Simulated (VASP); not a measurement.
# TeP2 (C2/m) in VASP: single point with PBE

Aim: the single point of TeP2 with PBE.

Program: VASP 6.6.1. These are calculated values, not measurements. Logs are shortened: lines on timing, memory, paths and dates and some standing lists are left out, and cuts for length are marked.

### 1 The cell of the first run

Symmetry: C2/m, No. 12, monoclinic system. The conventional cell has a = 10.608 Å, b = 5.490 Å, c = 3.184 Å, α = 90.00°, β = 96.43°, γ = 90.00°. Around Te (site symmetry 2/m) lie 4 P at 2.95 Å and 2 Te at 3.18 Å. Around P (site symmetry m) lie 2 P at 2.18 to 2.20 Å.

The cell was built by a generator and needn't be a form met in nature.

### 2 Single point, PBE (species swapped into the SmHg2 type (C2/m, No. 12))

Contents of INCAR:

```
SYSTEM = TeP2
PREC     = Accurate       ! precision mode
ENCUT    = 520            ! plane-wave cutoff, eV
EDIFF    = 1E-7           ! SCF threshold, eV
ISMEAR   = 0              ! smearing method
SIGMA    = 0.1            ! smearing width, eV
LREAL    = .False.        ! projectors in reciprocal space
LASPH    = .True.         ! aspherical terms in the spheres
NELM     = 100            ! most SCF steps
ALGO     = Fast           ! electronic algorithm
ISIF     = 2              ! what is computed and relaxed
LWAVE    = .False.        ! write WAVECAR
LCHARG   = .False.        ! write CHGCAR
GGA      = PE             ! functional
NBANDS   = 15             ! bands
```

Contents of KPOINTS:

```
Automatic mesh
0
Gamma
  10 10 14
  0 0 0
```

Contents of POSCAR:

```
TeP2
1.0
    5.3008229179     -2.7448814882      0.1781130361
    5.3008229179      2.7448814882      0.1781130361
   -0.4624044376      0.0000000000      3.1501102173
Te P
1 2
Direct
    0.0000000000      0.0000000000      0.0000000000
    0.4283472749      0.4283472749      0.7253593601
    0.5716527251      0.5716527251      0.2746406399
```

Potentials or basis: VASP PAW PBE potentials, release 64 (Te, P).

On the command line:

```console
$ cat potpaw_PBE.64/Te/POTCAR potpaw_PBE.64/P/POTCAR > POTCAR
$ mpirun -np 1 vasp_std > vasp.out
```

OUTCAR:

```text
SYSTEM = TeP2
   PREC = Accurate
   ENCUT = 520
   EDIFF = 1E-7
   ISMEAR = 0
   LREAL = .False.
   LASPH = .True.
   NELM = 100
   ISIF = 2
   GGA = PE

 ion  position               nearest neighbor table
   1  0.000  0.000  0.000-   3 2.95   3 2.95   2 2.95   2 2.95
   2  0.428  0.428  0.725-   3 2.18   3 2.20   1 2.95   1 2.95
   3  0.572  0.572  0.275-   2 2.18   2 2.20   1 2.95   1 2.95

  LATTYP: Found a base centered monoclinic cell.
 ALAT       =    10.6076289265
 B/A-ratio  =     0.5175296963
 C/A-ratio  =     0.3001488382
 COS(beta)  =    -0.1119256446

  Lattice vectors:

 A1 = (   5.3008229179,  -2.7448814882,   0.1781130361)
 A2 = (   5.3008229179,   2.7448814882,   0.1781130361)
 A3 = (  -0.4624044376,   0.0000000000,   3.1501102173)

Analysis of symmetry for initial positions (statically):
=====================================================================
 Subroutine PRICEL returns:
 Original cell was already a primitive cell.

 Routine SETGRP: Setting up the symmetry group for a
 base centered monoclinic supercell.

 Subroutine GETGRP returns: Found  4 space group operations
 (whereof  4 operations were pure point group operations)
 out of a pool of  4 trial point group operations.

The static configuration has the point symmetry C_2h.

Analysis of symmetry for dynamics (positions and initial velocities):
=====================================================================
 Subroutine PRICEL returns:
 Original cell was already a primitive cell.

 Routine SETGRP: Setting up the symmetry group for a
 base centered monoclinic supercell.

 Subroutine GETGRP returns: Found  4 space group operations
 (whereof  4 operations were pure point group operations)
 out of a pool of  4 trial point group operations.

The dynamic configuration has the point symmetry C_2h.

 Subroutine INISYM returns: Found  4 space group operations
 (whereof  4 operations are pure point group operations),
 and found     1 'primitive' translations

----------------------------------------------------------------------------------------

                                     Primitive cell

  volume of cell :      92.1212

  direct lattice vectors                    reciprocal lattice vectors
     5.300822918 -2.744881488  0.178113036     0.093862022 -0.182157227  0.013777999
     5.300822918  2.744881488  0.178113036     0.093862022  0.182157227  0.013777999
    -0.462404438  0.000000000  3.150110217    -0.010614263  0.000000000  0.315891143

  length of vectors
     5.972003202  5.972003202  3.183867498     0.205380544  0.205380544  0.316069418

  position of ions in fractional coordinates (direct lattice)
     0.000000000  0.000000000  0.000000000
     0.428347275  0.428347275  0.725359360
     0.571652725  0.571652725  0.274640640

  ion indices of the primitive-cell ions
   primitive index   ion index
                 1           1
                 2           2
                 3           3

----------------------------------------------------------------------------------------

 KPOINTS: Automatic mesh

Automatic generation of k-mesh.
 Grid dimensions read from file:
 generate k-points for:   10   10   14

 Generating k-lattice:

  Cartesian coordinates                     Fractional coordinates (reciprocal lattice)
     0.009386202 -0.018215723  0.001377800     0.100000000  0.000000000 -0.000000000
     0.009386202  0.018215723  0.001377800     0.000000000  0.100000000 -0.000000000
    -0.000758162  0.000000000  0.022563653     0.000000000  0.000000000  0.071428571

  Length of vectors
     0.020538054  0.020538054  0.022576387

  Shift w.r.t. Gamma in fractional coordinates (k-lattice)
     0.000000000  0.000000000  0.000000000

 Subroutine IBZKPT returns following result:
 ===========================================

 Found    392 irreducible k-points:

 Following reciprocal coordinates:
            Coordinates               Weight
  0.000000  0.000000  0.000000      1.000000
  0.100000  0.000000  0.000000      4.000000
  0.200000  0.000000  0.000000      4.000000
  0.300000  0.000000  0.000000      4.000000
  0.400000  0.000000 -0.000000      4.000000
  0.500000  0.000000  0.000000      2.000000
[... 16 lines left out ...]
  0.300000  0.300000  0.000000      2.000000
  0.400000  0.300000  0.000000      4.000000
 [... further k-points ...]
   k-points           NKPTS =    392   k-points in BZ     NKDIM =    392   number of bands    NBANDS=     15
   number of dos      NEDOS =    301   number of ions     NIONS =      3
   total plane-waves  NPLWV =  55296
   dimension x,y,z NGX =    48 NGY =   48 NGZ =   24
   dimension x,y,z NGXF=    96 NGYF=   96 NGZF=   48
   ions per type =               1   2
   NGX,Y,Z   is equivalent  to a cutoff of  13.36, 13.36, 12.53 a.u.
   NGXF,Y,Z  is equivalent  to a cutoff of  26.72, 26.72, 25.06 a.u.
 SYSTEM =  TeP2
   PREC   = accura    normal or accurate (medium, high low for compatibility)
   ISTART =      0    job   : 0-new  1-cont  2-samecut
   ICHARG =      2    charge: 1-file 2-atom 10-const
   ISPIN  =      1    spin polarized calculation?
   LNONCOLLINEAR =      F non collinear calculations
   LSORBIT =      F    spin-orbit coupling
   LASPH  =      T    aspherical Exc in radial PAW
   ENCUT  =  520.0 eV  38.22 Ry    6.18 a.u.  11.10 11.10  5.92*2*pi/ulx,y,z
   NELM   =    100;   NELMIN=  2; NELMDL= -5     # of ELM steps
   EDIFF  = 0.1E-06   stopping-criterion for ELM
   LREAL  =      F    real-space projection
   EDIFFG = 0.1E-05   stopping-criterion for IOM
   NSW    =      0    number of steps for IOM
   IBRION =     -1    ionic relax: 0-MD 1-quasi-New 2-CG
   NFREE  =      0    steps in history (QN), initial steepest desc. (CG)
   ISIF   =      2    stress and relaxation
   ISYM   =      2    0-nonsym 1-usesym 2-fastsym
   POTIM  = 0.5000    time-step for ionic-motion
   TEBEG  =    0.0;   TEEND  =   0.0 temperature during run
   PSTRESS=    0.0 pullay stress
   NELECT =      16.0000    total number of electrons
   NUPDOWN=      -1.0000    fix difference up-down
   EMIN   =  10.00;   EMAX   =-10.00  energy-range for DOS
   EFERMI =   0.00;   METHOD = LEGACY
   ISMEAR =     0;   SIGMA  =   0.10  broadening in eV -4-tet -1-fermi 0-gaus
   EFERMI_NEDOS =   21; number of points for ismear=-14 and -15
   IALGO  =     68    algorithm
   IMIX   =      4    mixing-type and parameters
     AMIX     =   0.40;   BMIX     =  1.00
     AMIX_MAG =   1.60;   BMIX_MAG =  1.00
  volume/ion in A,a.u.               =      30.71       207.22
  Fermi-wavevector in a.u.,A,eV,Ry     =   0.913401  1.726078 11.351370  0.834302
  Thomas-Fermi vector in A             =   2.037909
   LORBIT       =      0    0 simple, 1 ext, 2 COOP (PROOUT), +10 PAW based schemes
   GGA     = PE    functional components
   LHFCALC =     F    Hartree Fock is set to
   AEXX    =    0.0000 exact exchange contribution
   IVDW    =     0    specifies the selected vdW correction
   LEPSILON=     F    determine dielectric tensor
   LRPA    =     F    only Hartree local field effects (RPA)
 non-spin polarized calculation
 RMM-DIIS sequential band-by-band and
 Gauss-broadening in eV      SIGMA  =   0.10
  energy-cutoff  :      520.00
  volume of cell :       92.12
 maximum number of plane-waves:      2508
 NGX is ok and might be reduce to    48
   NGX = 23   NGY = 23   NGZ = 11

 number of electron      16.0000000 magnetization

 Free energy of the ion-electron system (eV)
  ---------------------------------------------------
  ext. energy  EPLUGINS =         0.00000000
  ---------------------------------------------------
  free energy    TOTEN  =       -13.02284876 eV

  energy without entropy =      -13.01594564  energy(sigma->0) =      -13.01939720

 E-fermi :   3.5385     XC(G=0):  -8.1417

 val. band max:        3.5364164540   @ k =   0.1000   0.1000   0.2143
 cond. band min:       3.5404698552   @ k =   0.4000   0.4000   0.5000
 fundamental gap:      0.0040534012
 Fermi energy:         3.5384694801

 k-point     1 :       0.0000    0.0000    0.0000
  band No.  band energies     occupation
      1     -10.9176      2.00000
      2      -7.3160      2.00000
      3      -3.8116      2.00000
      4      -2.8546      2.00000
      5       1.2897      2.00000
      6       1.4877      2.00000
      7       1.7322      2.00000
      8       3.5176      1.23185
      9       4.9022      0.00000
     10       6.8778      0.00000
     11       7.6916      0.00000
     12       8.3179      0.00000
     13       9.2993      0.00000
     14      11.4111      0.00000
     15      11.5959      0.00000

 k-point     2 :       0.1000    0.0000    0.0000
  band No.  band energies     occupation
      1     -10.8852      2.00000
      2      -7.4551      2.00000
      3      -3.8103      2.00000
      4      -2.6159      2.00000
      5       1.2870      2.00000
      6       1.4596      2.00000
      7       1.5946      2.00000
      8       3.8047      0.00017
      9       4.9635      0.00000
     10       6.4199      0.00000
     11       7.5741      0.00000
     12       8.3174      0.00000
     13       9.1575      0.00000
     14      11.3068      0.00000
     15      11.7006      0.00000

 k-point     3 :       0.2000    0.0000    0.0000
  band No.  band energies     occupation
      1     -10.7932      2.00000
      2      -7.7907      2.00000
      3      -3.8066      2.00000
      4      -1.9786      2.00000
      5       1.0373      2.00000
      6       1.4051      2.00000
      7       1.6219      2.00000
      8       4.3694      0.00000
      9       5.1768      0.00000
     10       5.3578      0.00000
     11       7.2851      0.00000
     12       8.3153      0.00000
     13       8.7900      0.00000
     14      11.2344      0.00000
     15      11.2748      0.00000
[... 343 lines left out ...]
 k-point    23 :       0.3000    0.3000    0.0000
  band No.  band energies     occupation
      1     -10.8957      2.00000
      2      -7.3339      2.00000
      3      -4.0089      2.00000
      4      -2.8894      2.00000
      5       1.4139      2.00000
      6       1.5446      2.00000
      7       2.2426      2.00000
      8       3.8201      0.00007
      9       4.8582      0.00000
     10       6.8616      0.00000
     11       7.6095      0.00000
     12       8.2499      0.00000
     13       8.5870      0.00000
     14      10.3846      0.00000
     15      11.6897      0.00000

 k-point    24 :       0.4000    0.3000    0.0000
  band No.  band energies     occupation
      1     -10.8599      2.00000
      2      -7.4761      2.00000
      3      -4.0313      2.00000
      4      -2.6559      2.00000
      5       1.4184      2.00000
      6       1.5141      2.00000
      7       2.1905      2.00000
      8       4.1185      0.00000
      9       4.9322      0.00000
     10       6.4081      0.00000
     11       7.5063      0.00000
     12       8.2265      0.00000
     13       8.5546      0.00000
     14      10.1043      0.00000
     15      11.4823      0.00000

 [... further k-points ...]
[... 5 lines left out ...]
  --------------------------------------------------------------------------------------
  -------------------------------------------------------------------------------------
  Total       -0.1086831     -0.0673620     -0.0930171      0.0000000      0.0000000     -0.0066891
  in kB       -1.8902231     -1.1715636     -1.6177588      0.0000000      0.0000000     -0.1163367
  external PRESSURE =      -1.5598485 kB  Pullay stress =       0.0000000 kB

 VOLUME and BASIS-vectors are now :
 -----------------------------------------------------------------------------
  energy-cutoff  :      520.00
  volume of cell :       92.12
      direct lattice vectors                 reciprocal lattice vectors
     5.300822918 -2.744881488  0.178113036     0.093862022 -0.182157227  0.013777999
     5.300822918  2.744881488  0.178113036     0.093862022  0.182157227  0.013777999
    -0.462404438  0.000000000  3.150110217    -0.010614263  0.000000000  0.315891143

 POSITION                                       TOTAL-FORCE (eV/Angst)
 -----------------------------------------------------------------------------------
      0.00000      0.00000      0.00000         0.000000      0.000000      0.000000
      4.20578      0.00000      2.43755         0.074550      0.000000      0.012543
      5.93346      0.00000      1.06879        -0.074550      0.000000     -0.012543
 -----------------------------------------------------------------------------------
    total drift:                                0.000000     -0.000000     -0.000000

  FREE ENERGIE OF THE ION-ELECTRON SYSTEM (eV)
  ---------------------------------------------------
  free  energy   TOTEN  =       -13.0228487639 eV

  energy  without entropy=      -13.0159456377  energy(sigma->0) =      -13.01939720
```

Run time: 3.2 min. Hardware: 1 thread of Intel Xeon 6975P-C (Granite Rapids), shared host; peak memory 0.62 GiB.

Results:

```yaml
Free_energy: -13.0228 eV
Pressure: -0.2 GPa
Largest_force: 0.076 eV/Å
Band_gap_on_the_k_mesh: none (metal or under the smearing width)
```

Forces on the atoms (eV/Å):
```
Te   0.000  0.000  0.000
P    0.075  0.000  0.013
P   -0.075  0.000 -0.013
```

The run has no spin-orbit coupling, so splittings on Te are missing.
